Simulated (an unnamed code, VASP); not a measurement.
# Cross-check of Ta2S2N (Ta2NS2 MXene monolayer) between VASP and the unnamed code, part 2 of 2

One calculation is typed for both programs; each brings its own data sets. How far apart do they land? The cell is taken from a series of runs on this material, whose earlier steps may have relaxed, scaled, displaced or heated it; both programs get it as it stands.

VASP 6.6.1 and the unnamed code.

So far: The structure; the unnamed code: single point, PBE with D3(BJ); VASP: single point, PBE with D3(BJ); Differences.

**5. VASP: single point, PBE, spin-orbit coupling**

Level of this step: PBE, spin-orbit coupling; plane waves and PAW (S, Ta_pv, N) (VASP).

With cell and atoms fixed, the geometry can't cause a difference; cores, projectors, grids and the points listed under the comparison can.

INCAR reads:

```
SYSTEM = Ta2S2N
PREC = Accurate
ENCUT = 520
EDIFF = 1E-06
NELM = 200
ISMEAR = -1
SIGMA = 0.05
LREAL = .FALSE.
ALGO = Normal
GGA = PE
LNONCOLLINEAR = .TRUE.
MAGMOM = 0 0 0 0 0 0 0 0 0 0 0 0 0 0 0
NBANDS = 50
GGA_COMPAT = .FALSE.
LASPH = .TRUE.
LSORBIT = .TRUE.
LMAXMIX = 4
LORBIT = 11
LWAVE = .FALSE.
LCHARG = .FALSE.
ISIF = 2
LDIPOL = .TRUE.
IDIPOL = 3
DIPOL = 0.5 0.5 0.5
LVHAR = .TRUE.
NELMDL = -8
KPAR = 2
```

POSCAR reads:

```
Ta2S2N
1.0
    3.2834979118      0.0000000000      0.0000000000
   -1.6417489559      2.8435926049      0.0000000000
    0.0000000000      0.0000000000     23.4562861537
S Ta N
2 2 1
Direct
    0.3333333333      0.6666666667      0.3836924542
    0.6666666667      0.3333333333      0.6163075458
    0.6666666667      0.3333333333      0.4514701293
    0.3333333333      0.6666666667      0.5485298707
    0.0000000000      0.0000000000      0.5000000000
```

KPOINTS reads:

```
Automatic mesh
0
Gamma
12 12 1
0 0 0
```

PAW data sets: S, Ta_pv and N (PBE family, release 64).

Run with:

```bash
$ mpirun -np 2 vasp_ncl
```

Numbers of over 12 decimals in the logs are rounded to 6 here.

Output:

```text
[... set-up lines as in an earlier step ...]
 entering main loop
       N       E                     dE             d eps       ncg     rms          rms(c)
DAV:   1     0.322244413617E+03    0.32224E+03   -0.19310E+04  2348   0.130E+03
DAV:   2    -0.183404871794E+02   -0.34058E+03   -0.33094E+03  2432   0.315E+02
DAV:   3    -0.496855413927E+02   -0.31345E+02   -0.30671E+02  2278   0.902E+01
DAV:   4    -0.510999284816E+02   -0.14144E+01   -0.13979E+01  2552   0.199E+01
[...]
DAV:  27    -0.466898364148E+02   -0.15701E-05   -0.47426E-08  1170   0.843E-04    0.365E-04
DAV:  28    -0.466898383435E+02   -0.19287E-05   -0.86404E-08  1228   0.836E-04    0.241E-04
DAV:  29    -0.466898388983E+02   -0.55485E-06   -0.21337E-08  1098   0.464E-04
   1 F= -.46689839E+02 E0= -.46684865E+02  d E =-.994852E-02  mag=    -0.0000     0.0000     0.0000
```

From OUTCAR (step 5):

```text
  Total        2.0496972      2.0496972      1.1357724      0.0000000     -0.0000000      0.0000000
  in kB       14.9946702     14.9946702      8.3088040      0.0000000     -0.0000000      0.0000000
  external PRESSURE =      12.7660481 kB  Pullay stress =       0.0000000 kB

 POSITION                                       TOTAL-FORCE (eV/Angst)
 -----------------------------------------------------------------------------------
     -0.00000      1.89573      9.00000        -0.000000      0.000000     -0.173395
      1.64175      0.94786     14.45629         0.000000     -0.000000      0.173395
      1.64175      0.94786     10.58981         0.000000      0.000000     -0.101789
     -0.00000      1.89573     12.86647        -0.000000      0.000000      0.101789
      0.00000      0.00000     11.72814         0.000000      0.000000     -0.000000
 -----------------------------------------------------------------------------------
    total drift:                               -0.000000     -0.000000      0.000000

  FREE ENERGIE OF THE ION-ELECTRON SYSTEM (eV)
  ---------------------------------------------------
  free  energy   TOTEN  =       -46.6898388983 eV

  energy  without entropy=      -46.6798903807  energy(sigma->0) =      -46.68486464

 magnetization (x)
# of ion       s       p       d       tot
------------------------------------------
    1        0.000   0.000   0.000   0.000
    2        0.000   0.000   0.000   0.000
    3        0.000   0.000   0.000   0.000
    4        0.000   0.000   0.000   0.000
    5       -0.000   0.000   0.000  -0.000
--------------------------------------------------
tot         -0.000   0.000   0.000   0.000

 magnetization (y)
# of ion       s       p       d       tot
------------------------------------------
    1       -0.000   0.000   0.000   0.000
    2       -0.000   0.000   0.000   0.000
    3        0.000   0.000   0.000   0.000
    4        0.000   0.000   0.000   0.000
    5        0.000  -0.000   0.000  -0.000
--------------------------------------------------
tot         -0.000   0.000   0.000   0.000

 magnetization (z)
# of ion       s       p       d       tot
------------------------------------------
    1        0.000   0.000   0.000   0.000
    2        0.000   0.000   0.000   0.000
    3        0.000   0.000   0.000   0.000
    4        0.000   0.000   0.000   0.000
    5        0.000   0.000   0.000   0.000
--------------------------------------------------
tot          0.000   0.000   0.000   0.000

[... 1 part as in an earlier step ...]

[... 2 further parts left out ...]
[key lines of the parts left out:]
E-fermi :  -0.8557
```

**6. The unnamed code: single point, PBE, spin-orbit coupling**

The same cell, functional, mesh and smearing now go to the unnamed code, which takes its cutoff from its data sets.

The cell is taken from a series of runs on this material, whose earlier steps may have relaxed, scaled, displaced or heated it; both programs get it as it stands.

input.yaml reads:

```yaml
crystal:
  lattice:
    - [3.2834979118, 0.0, 0.0]
    - [-1.6417489559, 2.8435926049, 0.0]
    - [0.0, 0.0, 23.4562861537]
  atoms:
    - { symbol: S, position: [0.3333333333, 0.6666666667, 0.3836924542] }
    - { symbol: Ta, position: [0.6666666667, 0.3333333333, 0.4514701293] }
    - { symbol: "N", position: [0.0, 0.0, 0.5] }
    - { symbol: Ta, position: [0.3333333333, 0.6666666667, 0.5485298707] }
    - { symbol: S, position: [0.6666666667, 0.3333333333, 0.6163075458] }
kpoints:
  mp_grid: { grid: [12, 12, 1] }
  band_path: { path: [[0, 0, 0], [0.12, 0, 0]], npoints: 24 }
hamiltonian:
  xc: pbe
  pseudopotentials: { kind: paw_fr, paw: { folder: soft_1 } }
magnetization:
  noncollinear: true
  spin_orbit: true
scf:
  occupations: { method: fermi_dirac, width: 0.05 }
  convergence: { dr2_threshold: 1.0e-09 }
efield:
  axis: 3
  dipole_correction: true
  ramp_position: 0.97
  ramp_width: 0.06
  amplitude: 0
output:
  write_potential: true
  write_density: true
  volumetric_format: npy
```

Run with:

```bash
$ dft run input.yaml --threads 4 --pin off --max-ram 6144MiB --backend cpu --events-out ev --progress --plain --runs-dir out
```

Output:

```text
[...]
non-collinear run that drives no moment, with spin-orbit: no starting moment large enough to seed its density (crystal.atoms[].spin), no starting occupations that ask for one, no magnetisation constraint and no magnetic field, so the semilocal B_xc is pinned to zero
Crystal: 5 atoms, lattice volume = 219.010 Å³
[...]
k-point 1: bands = [... 39 lower, -0.2914, 0.4647, 0.4647, 0.9776, 0.9776, 1.5049, 1.5049, 2.5409, ... 7 higher]
  k-point 2: bands = [... 39 lower, -0.6197, -0.0958, -0.0958, 1.4087, 1.4087, 1.8707, 1.8707, 2.8252, ... 7 higher]
  k-point 18: bands = [... 39 lower, -2.2453, 1.3966, 1.3966, 1.4738, 1.4738, 2.1193, 2.1193, 4.0238, ... 7 higher]
[key lines of the parts left out:]
SCF converged after 10 iterations
Magnetization: |M| = 0.0000 μB,  M = (+0.0000, +0.0000, +0.0000) μB
Free energy (F): -22104.879845 eV
Fermi energy:    1.613130 eV
Dipole field:    D = 0.000009 V/Å  (p = 0.000011 e·Å, saw-weighted, corrected)
Work function:   Φ+ = 5.0460 eV   Φ− = 5.0462 eV
```

Run time: 40 s. Hardware: 4 threads of Arm Neoverse V1, shared host; peak memory 1.4 GiB.

**7. Side by side**

What differs besides the data sets and the points named for the pairs above, as far as they apply: spin-orbit coupling enters by fully relativistic files in the unnamed code and inside the spheres in VASP; the data sets hold 43 valence electrons in the unnamed code (on its PAW fully relativistic soft_1 files) and 39 in VASP. Total energies have different zeros and are not compared.

Compared:

```csv
quantity,unnamed code,VASP,difference
"work function, lower of the two faces (eV)",5.05,5.04,0.00
"work function, higher of the two faces (eV)",5.05,5.04,0.00
```

Where the cell holds vacuum, a pressure given here is an average over it and none of the material.

**8. Outcome**

```
difference in work function, higher of the two faces (single point, PBE with D3(BJ))          : 0.020 eV
difference in work function, higher of the two faces (single point, PBE, spin-orbit coupling) : 0.0035 eV
```

In words: The difference in work function, higher of the two faces is 0.020 eV (single point, PBE with D3(BJ)). The data sets hold unlike numbers of valence electrons (43 in the unnamed code and 39 in VASP), so part of the differences may come from the potentials. Such differences can come from data sets, numerical settings and the points named under the comparisons, not from the functional's error against experiment.

[Lines on the potential files, build, host, timing and source positions are cut from VASP's logs without a mark.]

[Logs are printed without paths, hosts, clocks, repeated set-up lines and the standing remarks that a program may print on its own settings, such as how far it seeks lower states.]

[Hosts, paths, dates, database ids (printed as entryN), source tags and the programs' standing remarks are cut or masked in the printed files.]

[VASP runs that did not converge can be left out without a line of their own.]
